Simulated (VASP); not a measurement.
Level of theory: PBE GGA, VASP's PBE PAW potentials (set 64) (plane waves; VASP).

VASP ran on this input.

INCAR:
```
SYSTEM = MoSi2
PREC = Accurate; ENCUT = 400; LREAL = F
LASPH = T
EDIFF = 1E-6; NELM = 100; ALGO = Normal
LMAXMIX = 4
ISMEAR = 1; SIGMA = 0.1
GGA = PE
ISIF = 2
LWAVE = F; LCHARG = F
```

**KPOINTS**
```
Automatic mesh
0
Gamma
12 12 12
0 0 0
```

### POSCAR
```
MoSi2
1
   -1.6286880000     1.5614430000     3.8075650000
    1.6286880000    -1.5614430000     3.8075650000
    1.6286880000     1.5614430000    -3.8075650000
Si Mo
2 1
Direct
  0.6650000000   0.6650000000   0.0000000000
  0.3350000000   0.3350000000   0.0000000000
 -0.0000000000   0.0110170000   0.0110170000
```

POTCAR, in this order: Si Mo_sv (PBE.64 set). Program: vasp_std.

The resulting files:

**OSZICAR**
```
       N       E                     dE             d eps       ncg     rms          rms(c)
DAV:   1     0.975515457131E+02    0.97552E+02   -0.10053E+04  8520   0.115E+03
DAV:   2    -0.218542919816E+02   -0.11941E+03   -0.11779E+03 10507   0.299E+02
DAV:   3    -0.239896388170E+02   -0.21353E+01   -0.21177E+01 11062   0.370E+01
DAV:   4    -0.239997564645E+02   -0.10118E-01   -0.10116E-01  9870   0.291E+00
DAV:   5    -0.239998363516E+02   -0.79887E-04   -0.79886E-04 11144   0.234E-01    0.236E+01
DAV:   6    -0.232566743303E+02    0.74316E+00   -0.67297E+00  9863   0.183E+01    0.546E+00
DAV:   7    -0.231510312922E+02    0.10564E+00   -0.87987E-01  9436   0.622E+00    0.494E+00
DAV:   8    -0.231193254432E+02    0.31706E-01   -0.98687E-02  9989   0.270E+00    0.418E-01
DAV:   9    -0.231189040762E+02    0.42137E-03   -0.17990E-03 10633   0.376E-01    0.234E-01
DAV:  10    -0.231188619033E+02    0.42173E-04   -0.52068E-04  9954   0.220E-01    0.484E-02
DAV:  11    -0.231188506518E+02    0.11252E-04   -0.14875E-04  9975   0.101E-01    0.296E-02
DAV:  12    -0.231188487407E+02    0.19111E-05   -0.17166E-05  9527   0.298E-02    0.491E-03
DAV:  13    -0.231188482828E+02    0.45781E-06   -0.42480E-07  5117   0.667E-03
   1 F= -.23118848E+02 E0= -.23118922E+02  d E =0.219997E-03
```

### OUTCAR
```
------------------------ aborting loop because EDIFF is reached ----------------------------------------
  FORCE on cell =-STRESS in cart. coord.  units (eV):
  Direction    XX          YY          ZZ          XY          YZ          ZX
  --------------------------------------------------------------------------------------
  Total        0.4694942      3.4822860      4.9920703      0.0000000      0.0000000      0.0000000
  in kB       19.4209071    144.0468194    206.4999383      0.0000000      0.0000000      0.0000000
  external PRESSURE =     123.3225549 kB  Pullay stress =       0.0000000 kB
  volume of cell :       38.73
      direct lattice vectors                 reciprocal lattice vectors
    -1.628688000  1.561443000  3.807565000     0.000000000  0.320216620  0.131317522
     1.628688000 -1.561443000  3.807565000     0.306995569  0.000000000  0.131317522
     1.628688000  1.561443000 -3.807565000     0.306995569  0.320216620  0.000000000
 POSITION                                       TOTAL-FORCE (eV/Angst)
 -----------------------------------------------------------------------------------
      0.00000      0.00000      5.06406         0.200997     -0.000000      0.114747
      0.00000      0.00000      2.55107         0.200997     -0.000000     -0.114747
      0.03589      0.00000      0.00000        -0.401993      0.000000      0.000000
 -----------------------------------------------------------------------------------
    total drift:                               -0.000158     -0.000000     -0.000000
  FREE ENERGIE OF THE ION-ELECTRON SYSTEM (eV)
  ---------------------------------------------------
  free  energy   TOTEN  =       -23.1188482828 eV

  energy  without entropy=      -23.1190682800  energy(sigma->0) =      -23.11892162
```
(Selected blocks of OUTCAR.)

**OUTCAR**
```
 val. band max:       12.7654773837   @ k =   0.0000   0.0833   0.0000

 cond. band min:      12.7880894179   @ k =  -0.0833  -0.1667   0.0833


 Fermi energy:        12.7700647128

 k-point     1 :       0.0000    0.0000    0.0000
  band No.  band energies     occupation
      1     -47.8334      2.00000
      2     -22.0014      2.00000
      3     -22.0010      2.00000
      4     -21.8738      2.00000
      5      -0.8728      2.00000
      6       6.2429      2.00000
      7       9.5809      2.00000
      8       9.6313      2.00000
      9       9.8094      2.00000
     10      10.3933      2.00000
     11      13.0943     -0.00005
     12      15.4961      0.00000
     13      15.8910      0.00000
     14      16.4706      0.00000
     15      16.6702      0.00000

 k-point     2 :       0.0833    0.0000   -0.0000
  band No.  band energies     occupation
      1     -47.8317      2.00000
      2     -21.9995      2.00000
      3     -21.9991      2.00000
      4     -21.8961      2.00000
      5      -0.7386      2.00000
      6       6.2633      2.00000
      7       9.2659      2.00000
      8       9.6636      2.00000
      9       9.6869      2.00000
     10      10.6601      2.00000
     11      12.6267      2.06098
     12      15.4278      0.00000
     13      15.9254      0.00000
     14      16.3788      0.00000
     15      16.4197      0.00000

 k-point     3 :       0.1667    0.0000    0.0000
  band No.  band energies     occupation
      1     -47.8270      2.00000
      2     -21.9953      2.00000
      3     -21.9929      2.00000
      4     -21.9568      2.00000
      5      -0.3433      2.00000
      6       6.2756      2.00000
      7       8.4237      2.00000
      8       9.6776      2.00000
      9       9.9407      2.00000
     10      10.8909      2.00000
     11      11.8025      2.00000
     12      14.8386      0.00000
     13      15.0963      0.00000
     14      16.9492      0.00000
     15      17.0963      0.00000
...
```

The compound is MoSi2 in the MoSi2 type structure. The cell was not relaxed at this level.
